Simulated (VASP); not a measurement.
These are optB88-vdW, VASP's PBE PAW potentials (set 64) (plane waves; VASP) values and carry that method's errors.

VASP ran on this input.

**INCAR**
```
! general
SYSTEM   = Ag2O
PREC     = Accurate
ENCUT    = 520   ! plane-wave cut-off (eV)
LREAL    = F   ! projection in real space or not
LASPH    = T   ! aspherical one-centre terms

! electronic loop
EDIFF    = 1E-7
NELM     = 100   ! most electronic steps
ALGO     = Normal   ! blocked Davidson
LMAXMIX  = 4   ! l cut-off of mixed one-centre charges

! smearing
ISMEAR   = 1   ! Methfessel-Paxton
SIGMA    = 0.1

! functional
GGA      = BO
LUSE_VDW = T
AGGAC    = 0.0
PARAM1   = 0.1833333333
PARAM2   = 0.22

! ions
ISIF     = 2   ! forces and stress, cell fixed

! output
LWAVE    = F
LCHARG   = F
```

File KPOINTS:
```
Automatic mesh
0
Gamma
7 7 7
0 0 0
```

**POSCAR**
```
Ag2O
4.8740160
  0.9999999304   0.0000000000   0.0000000000
  0.0000000000   0.9999999304   0.0000000000
  0.0000000000   0.0000000000   0.9999999304
Ag O
4 2
Cartesian
  0.7499999478   0.2499999826   0.7499999478
  0.2499999826   0.7499999478   0.7499999478
  0.7499999478   0.7499999478   0.2499999826
  0.2499999826   0.2499999826   0.2499999826
  0.0000000000   0.0000000000   0.0000000000
  0.4999999652   0.4999999652   0.4999999652
```

POTCAR, in this order: Ag O (PBE.64 set). Program: vasp_std.

Estimate the energy per atom (σ→0), pressure, band gap (on the k-mesh).

```yaml
energy per atom (σ→0): -0.994 eV/atom
band gap (on the k-mesh): none (metal, semimetal or under 0.01 eV)
pressure: -3.87 GPa
```

### OSZICAR
```
...
DAV:   9    -0.596449549183E+01    0.10637E+00   -0.37332E-01  1442   0.368E+00    0.505E-01
DAV:  10    -0.596544111387E+01   -0.94562E-03   -0.18553E-02  1368   0.879E-01    0.280E-01
DAV:  11    -0.596520029854E+01    0.24082E-03   -0.97013E-04  1591   0.176E-01    0.126E-01
DAV:  12    -0.596520359921E+01   -0.33007E-05   -0.20552E-04  1353   0.877E-02    0.161E-02
DAV:  13    -0.596520305762E+01    0.54159E-06   -0.60879E-06  1512   0.192E-02    0.116E-02
DAV:  14    -0.596520251699E+01    0.54063E-06   -0.25579E-06  1508   0.117E-02    0.160E-03
DAV:  15    -0.596520254256E+01   -0.25571E-07   -0.42294E-07  1288   0.364E-03
   1 F= -.59652025E+01 E0= -.59653516E+01  d E =0.447281E-03
```

The compound is Ag2O in the cuprite structure. This cell is one point of a volume scan, at 1.06 of the reference volume.
